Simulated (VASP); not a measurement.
Output of a VASP run:

OSZICAR:
```
       N       E                     dE             d eps       ncg     rms          rms(c)
DAV:   1     0.291715346048E+03    0.29172E+03   -0.20341E+04   988   0.156E+03
DAV:   2    -0.211168074415E+02   -0.31283E+03   -0.30810E+03  1056   0.423E+02
DAV:   3    -0.369208058621E+02   -0.15804E+02   -0.15567E+02  1348   0.745E+01
DAV:   4    -0.372866922099E+02   -0.36589E+00   -0.35344E+00  1148   0.975E+00
DAV:   5    -0.373015238699E+02   -0.14832E-01   -0.14791E-01  1280   0.153E+00    0.178E+01
DAV:   6    -0.373036348130E+02   -0.21109E-02   -0.14166E+02  1158   0.456E+01    0.175E+01
DAV:   7    -0.307075594183E+02    0.65961E+01   -0.42160E+01  1214   0.245E+01    0.303E+00
DAV:   8    -0.306414995493E+02    0.66060E-01   -0.89777E-01  1104   0.537E+00    0.159E+00
DAV:   9    -0.306098937897E+02    0.31606E-01   -0.18867E-01  1094   0.251E+00    0.630E-01
DAV:  10    -0.306105284694E+02   -0.63468E-03   -0.23689E-02  1312   0.993E-01    0.196E-01
DAV:  11    -0.306102115430E+02    0.31693E-03   -0.46878E-03  1244   0.306E-01    0.494E-02
DAV:  12    -0.306102525067E+02   -0.40964E-04   -0.67985E-04  1286   0.904E-02    0.454E-02
DAV:  13    -0.306102156310E+02    0.36876E-04   -0.23432E-04  1272   0.674E-02    0.295E-03
DAV:  14    -0.306102164734E+02   -0.84238E-06   -0.44696E-06   936   0.122E-02
   1 F= -.30610216E+02 E0= -.30603409E+02  d E =-.136142E-01
```

**OUTCAR**
```
------------------------ aborting loop because EDIFF is reached ----------------------------------------
  FORCE on cell =-STRESS in cart. coord.  units (eV):
  Direction    XX          YY          ZZ          XY          YZ          ZX
  --------------------------------------------------------------------------------------
  Total      -23.3811873    -23.3811846    -16.2065371     -0.0000034     -0.0000000      0.0000000
  in kB     -498.3212601   -498.3212024   -345.4085490     -0.0000726     -0.0000000      0.0000000
  external PRESSURE =    -447.3503372 kB  Pullay stress =       0.0000000 kB
  volume of cell :       75.17
      direct lattice vectors                 reciprocal lattice vectors
     3.963847000  0.000000000  0.000000000     0.252280171  0.145653996  0.000000000
    -1.981923000  3.432792000  0.000000000     0.000000000  0.291308066  0.000000000
     0.000000000  0.000000000  5.524632000     0.000000000  0.000000000  0.181007531
 POSITION                                       TOTAL-FORCE (eV/Angst)
 -----------------------------------------------------------------------------------
      0.00000      0.00000      0.00000         0.000000      0.000000     -0.000000
      0.00000      0.00000      2.76232         0.000000      0.000000     -0.000000
     -0.00000      2.28853      1.38116        -0.000000      0.000000      0.000000
      1.98193      1.14426      4.14347         0.000000     -0.000000     -0.000000
 -----------------------------------------------------------------------------------
    total drift:                                0.000000      0.000000      0.000000
  FREE ENERGIE OF THE ION-ELECTRON SYSTEM (eV)
  ---------------------------------------------------
  free  energy   TOTEN  =       -30.6102164734 eV

  energy  without entropy=      -30.5966022787  energy(sigma->0) =      -30.60340938
```
(Selected blocks of OUTCAR.)

File POSCAR:
```
MoC
1
    3.9638470000     0.0000000000     0.0000000000
   -1.9819230000     3.4327920000     0.0000000000
    0.0000000000     0.0000000000     5.5246320000
Mo C
2 2
Direct
  0.0000000000   0.0000000000   0.0000000000
  0.0000000000   0.0000000000   0.5000000000
  0.3333330000   0.6666670000   0.2500000000
  0.6666670000   0.3333330000   0.7500000000
```

Problem. Reconstruct the remaining input files.

Solution. This is not unique; one that fits is the input of the run itself, PBE GGA, plane waves, VASP's PBE PAW potentials (set 64).

File KPOINTS:
```
Automatic
0
Gamma
6 6 4
```

### INCAR
```
SYSTEM = MoC
PREC = Accurate
ENCUT = 520
EDIFF = 1E-6
NELM = 100
ALGO = Normal
LREAL = .FALSE.
LASPH = .TRUE.
ISMEAR = 0
SIGMA = 0.05
GGA = PE
LMAXMIX = 4
LWAVE = .FALSE.
LCHARG = .FALSE.
ISIF = 2
```

POTCAR, in this order: Mo_sv C (PBE.64 set). Program: vasp_std.

The structure was generated: MoC was put into the NiAs type (P6_3/mmc), which need not be its known phase. The cell was not relaxed at this level. The k-mesh is coarse (spacing up to 0.31 per Å, 2π included), so the numbers may not be converged in it.
